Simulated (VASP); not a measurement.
Li2AlH4AuBr4 (an interface model), 12 atoms in the cell. The cell holds a interface, 12 atoms: a = 5.946 Å, b = 4.332 Å, c = 10.962 Å, α = 89.86°, β = 91.54°, γ = 91.32°. The cell was built by a generator and needn't be a form met in nature.

| Quantity | Value |
| --- | --- |
| Program | VASP 6.6.1 |
| Task | single point |
| Functional | PBE |
| Potentials or basis | VASP PAW PBE potentials, release 64 (H, Br, Al, Li_sv, Au) |
| Cutoff | 520 eV |
| k mesh | 3 × 4 × 2, shifted |
| Occupations | gaussian, width 0.1 eV |
| Spin | no spin polarisation |
| Hubbard terms | Au d U = 5.0 eV |
| Dipole correction | no |
| Further INCAR settings | ALGO = Normal; EDIFF = 1e-06; NBANDS = 38 |

Potentials or basis: VASP PAW PBE potentials, release 64 (H, Br, Al, Li_sv, Au).

Run with:

```bash
$ cat potpaw_PBE.64/H/POTCAR potpaw_PBE.64/Br/POTCAR potpaw_PBE.64/Al/POTCAR potpaw_PBE.64/Li_sv/POTCAR potpaw_PBE.64/Au/POTCAR > POTCAR
$ mpirun -np 1 vasp_std > vasp.out
```

Hardware: 1 thread of Intel(R) Xeon(R) 6975P-C (Granite Rapids), with other jobs on the host.

Q: Estimate the wall time of this run.

A: Run time: 88 s on 1 thread of Intel(R) Xeon(R) 6975P-C (Granite Rapids), on a shared host, peak memory 0.44 GiB. Counts: scf iterations 16, k points 12.
